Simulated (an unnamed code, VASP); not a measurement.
# MoS2 in two plane-wave programs, part 2 of 2

Wanted: the spread between two codes on one cell, functional and k mesh. The cell is generated by rule, not measured, and may not be a known phase. Of the first pair: The structure shown is the start of the unnamed-code relaxation below; VASP solves that cell, so the two are compared at the walk's first step.

VASP 6.6.1 and the unnamed code.

So far: The structure; the unnamed code: relaxation, r2SCAN with D3(BJ); VASP: single point, r2SCAN with D3(BJ), start cell, pair 1.

## (4) Side by side

Known differences besides the potentials themselves: VASP keeps PBE cores, the unnamed code makes them for the functional; fixed occupations in the unnamed code, narrow Gaussian smearing in VASP; the cutoff is 500 eV in the unnamed code and 440 eV in VASP. Total energies have different zeros and are not compared.

Forces (eV/Å; atoms numbered as in POSCAR):

```
atom       unnamed x, y, z          VASP x, y, z
  S1   0.000, 0.000, 0.834   0.000, 0.000, 0.832
  S2  0.000, 0.000, -0.819  0.000, 0.000, -0.817
  S3   0.000, 0.000, 0.834   0.000, 0.000, 0.832
  S4  0.000, 0.000, -0.819  0.000, 0.000, -0.817
  S5   0.000, 0.000, 0.834   0.000, 0.000, 0.832
  S6  0.000, 0.000, -0.819  0.000, 0.000, -0.817
 Mo7  0.000, 0.000, -0.014  0.000, 0.000, -0.014
 Mo8  0.000, 0.000, -0.014  0.000, 0.000, -0.014
 Mo9  0.000, 0.000, -0.014  0.000, 0.000, -0.014
```

The forces differ by 1.0 meV/Å r.m.s., which is 0.3 % of the r.m.s. force of 0.389 eV/Å (both taken over all components).

## (5) the unnamed code: relaxation, r2SCAN with D3(BJ)

This run makes the geometry at which the two programs are then compared. The cell compared in this pair holds 170.25 Å³, against 173.53 Å³ for the pair before.

The structure compared here is the end of the unnamed-code relaxation.

This is the run of step 2 again, met here at its other cell.

## (6) VASP: single point, r2SCAN with D3(BJ), cell relaxed in part, pair 2

The same cell, functional and mesh now go to VASP, with its own data sets.

Contents of INCAR:

```
SYSTEM = MoS2
PREC = Accurate
ENCUT = 550
EDIFF = 1E-06
NELM = 120
ISMEAR = 0
SIGMA = 0.01
LREAL = .FALSE.
ALGO = Normal
METAGGA = R2SCAN
IVDW = 12
VDW_S6 = 1
VDW_S8 = 0.78981345
VDW_A1 = 0.49484001
VDW_A2 = 5.73083694
LASPH = .TRUE.
NBANDS = 48
LORBIT = 11
LWAVE = .FALSE.
LCHARG = .FALSE.
ISIF = 2
GGA_COMPAT = .FALSE.
EFERMI = MIDGAP
LMIXTAU = .TRUE.
KPAR = 2
```

Contents of POSCAR:

```
MoS2
1.0
    3.3000000000      0.0000000000      0.0000000000
   -1.6500000000      2.8578838325      0.0000000000
    0.0000000000      0.0000000000     18.0520862525
S Mo
6 3
Direct
    0.3333333333      0.6666666667      0.0009404875
    0.3333333333      0.6666666667      0.1686419396
    0.0000000000      0.0000000000      0.3342738208
    0.0000000000      0.0000000000      0.5019752730
    0.6666666667      0.3333333333      0.6676071541
    0.6666666667      0.3333333333      0.8353086063
    0.0000000000      0.0000000000      0.0847653990
    0.6666666667      0.3333333333      0.4180987323
    0.3333333333      0.6666666667      0.7514320656
```

Contents of KPOINTS:

```
Automatic mesh
0
Gamma
8 8 2
0 0 0
```

Potentials, in the order of the species: S and Mo_sv (PBE family, release 64).

On the command line:

```
$ mpirun -np 2 vasp_std
```

Numbers of over 12 decimals in the logs are rounded to 6 here.

Log:

```text
[banner, memory and clock lines left out]
running    2 mpi-ranks, on    1 nodes
[...]
[... a notice as in an earlier step ...]

 LDA part: xc-table for (None), standard interpolation
 POSCAR, INCAR and KPOINTS ok, starting setup
[...]
entering main loop
       N       E                     dE             d eps       ncg     rms          rms(c)
DAV:   1     0.650422974099E+03    0.65042E+03   -0.45578E+04  2080   0.164E+03
DAV:   2    -0.117748156673E+03   -0.76817E+03   -0.74316E+03  2288   0.411E+02
DAV:   3    -0.163022328154E+03   -0.45274E+02   -0.44492E+02  2392   0.885E+01
DAV:   4    -0.164211022281E+03   -0.11887E+01   -0.11798E+01  2328   0.140E+01
[...]
DAV:  43    -0.134733619663E+03   -0.26033E-05   -0.57741E-07  1152   0.433E-03    0.244E-03
DAV:  44    -0.134733620823E+03   -0.11594E-05   -0.56170E-07  1152   0.418E-03    0.136E-03
DAV:  45    -0.134733620199E+03    0.62342E-06   -0.44776E-07  1152   0.315E-03
   1 F= -.13643786E+03 E0= -.13643786E+03  d E =0.000000E+00
```

OUTCAR, selected parts (step 6):

```text
 Edisp (eV)   -1.70424

  Total     -10.89221   -10.89221    -0.03055     0.00000     0.00000    -0.00000
  in kB    -102.50398  -102.50398    -0.28747     0.00000     0.00000    -0.00000
  external pressure =      -68.43 kB  Pullay stress =        0.00 kB

 POSITION                                       TOTAL-FORCE (eV/Angst)
 -----------------------------------------------------------------------------------
     -0.00000      1.90526      0.01698        -0.000000     -0.000000     -0.001139
     -0.00000      1.90526      3.04434         0.000000      0.000000      0.001217
      0.00000      0.00000      6.03434         0.000000      0.000000     -0.001139
      0.00000      0.00000      9.06170         0.000000     -0.000000      0.001217
      1.65000      0.95263     12.05170        -0.000000      0.000000     -0.001139
      1.65000      0.95263     15.07906        -0.000000      0.000000      0.001217
      0.00000      0.00000      1.53019         0.000000     -0.000000     -0.000078
      1.65000      0.95263      7.54755        -0.000000     -0.000000     -0.000078
     -0.00000      1.90526     13.56492        -0.000000      0.000000     -0.000078
 -----------------------------------------------------------------------------------
    total drift:                               -0.000000     -0.000000     -0.000092

  FREE ENERGIE OF THE ION-ELECTRON SYSTEM (eV)
  ---------------------------------------------------
  free  energy   TOTEN  =      -136.4378584419 eV

  energy  without entropy=     -136.4378584419  energy(sigma->0) =     -136.43785844

[... 1 part as in an earlier step ...]

[... 2 further parts left out ...]
[key lines of the parts left out:]
E-fermi :   7.2676
```

The run ends at a pressure of -6.84 GPa, with forces up to 0.0012 eV/Å.

## (7) Comparison

What differs besides the data sets and the points named for the pairs above, as far as they apply: the cutoff is 500 eV in the unnamed code and 550 eV in VASP; the unnamed code's pressure holds a Pulay correction, VASP's none. Total energies have different zeros and are not compared.

Both answers:

| quantity | unnamed code | VASP | difference |
| --- | --- | --- | --- |
| pressure (GPa) | -6.87 | -6.84 | -0.03 |
| gap on the k mesh (eV) | 0.425 | 0.444 | -0.018 |

A gap on the mesh is an upper bound, since the band edges may lie between its points.

## (8) What came out

| Property | Result |
| --- | --- |
| r.m.s. force difference (single point, r2SCAN with D3(BJ), start cell, pair 1) | 0.26 % of the r.m.s. force |
| difference in gap on the k mesh (single point, r2SCAN with D3(BJ), cell relaxed in part, pair 2) | -0.018 eV |

**Reading.** The difference in gap on the k mesh is -0.018 eV (single point, r2SCAN with D3(BJ), cell relaxed in part, pair 2), within the 0.08 eV picked in this series as the mark of a large difference. Such differences can come from data sets, numerical settings and the points named under the comparisons, not from the functional's error against experiment.

[Lines on the potential files, build, host, timing and source positions are cut from VASP's logs without a mark.]

[Logs are printed without paths, hosts, clocks, repeated set-up lines and the standing remarks that a program may print on its own settings, such as how far it seeks lower states.]

[Hosts, paths, dates, database ids (printed as entryN), source tags and the programs' standing remarks are cut or masked in the printed files.]

[VASP runs that did not converge can be left out without a line of their own.]
